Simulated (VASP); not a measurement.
Input of a VASP 6.6.1 run:

Contents of INCAR:

```
PREC     = Accurate       # precision mode
ENCUT    = 520            # plane-wave cutoff, eV
EDIFF    = 1E-6           # SCF threshold, eV
ISMEAR   = 0              # smearing method
SIGMA    = 0.02           # smearing width, eV
LREAL    = False          # projectors in reciprocal space
LASPH    = True           # aspherical terms in the spheres
NELM     = 100            # most SCF steps
ALGO     = Normal         # electronic algorithm
ISIF     = 2              # what is computed and relaxed
LWAVE    = False          # write WAVECAR
LCHARG   = False          # write CHGCAR
LDIPOL   = True         
IDIPOL   = 3            
DIPOL    = 0.5 0.5 0.500
GGA      = PE             # functional
IVDW     = 12             # dispersion correction
NBANDS   = 19             # bands
```

Contents of KPOINTS:

```
regular mesh
0
Gamma
  12 12 1
```

File POSCAR:

```
CrSe2
1.0
    3.1731508476      0.0000000000      0.0000000000
   -1.5865754238      2.7480292441      0.0000000000
    0.0000000000      0.0000000000     32.0000000000
Cr Se
1 2
Direct
    0.0000000000      0.0000000000      0.5000000000
    0.3333333333      0.6666666667      0.5491733298
    0.3333333333      0.6666666667      0.4508266702
```

Potentials or basis: VASP PAW PBE potentials, release 64 (Cr_pv, Se).

Command:

```bash
$ cat potpaw_PBE.64/Cr_pv/POTCAR potpaw_PBE.64/Se/POTCAR > POTCAR
$ mpirun -np 1 vasp_std > vasp.out
```

Question: Predict the band gap on the k mesh.

Answer: 0.80 eV, direct.

Question: Estimate the largest force.

Answer: 0.019 eV/Å.

Forces on the atoms (eV/Å):
```
Cr   0.000  0.000  0.000
Se   0.000  0.000  0.019
Se   0.000  0.000 -0.019
```

PBE gaps usually lie below the measured ones, often by a third to a half. Spin polarisation is off, so any magnetic state and its effect on volume and gap are missing.

The PBE+D3(BJ) single point behind this (3 atoms in its input) needed 94 s of wall time on one MPI rank of Intel Xeon Platinum 8375C (Ice Lake). The host was shared, so the time is rough.
